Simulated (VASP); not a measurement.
Consider the following.

```yaml
crystal:
  lattice:
    - [2.24000, -3.12000, 0.00000]
    - [2.24000, 3.12000, 0.00000]
    - [0.00000, 0.00000, 8.26000]
  atoms:
    - { symbol: Cl, position: [0.89610, 0.89090, 0.89845] }
    - { symbol: Cl, position: [0.61709, 0.60759, 0.39534] }
    - { symbol: Cl, position: [0.36873, 0.37398, 0.60884] }
    - { symbol: Cl, position: [0.11808, 0.12753, 0.09736] }
```

The numbers are results of PBE GGA, VASP's PBE PAW potentials (set 64) (plane waves; VASP 6.6.1), not measurements. Run with 300 eV cut-off, 6×6×3 Γ-centred mesh, Gaussian smearing of 0.020 eV, potentials Cl.

At this cut-off the stress carries a Pulay error, which pulls relaxed volumes low.

Question: Give the force on each atom (eV/Å).

Answer: 
```csv
atom,Fx,Fy,Fz
Cl1,-0.666,-0.004,-1.189
Cl2,-0.426,0.045,0.698
Cl3,0.415,-0.044,-0.710
Cl4,0.677,0.003,1.202
```

Question: Give the stress tensor in GPa (positive for a compressed cell).

Answer: 
```
 0.35   0.07   2.86
 0.07   0.74  -0.02
 2.86  -0.02   0.80
```
The pressure is its mean diagonal, 0.63 GPa.

The structure is a typed Cl crystal. The cell was not relaxed at this level, atoms are displaced from their ideal sites.
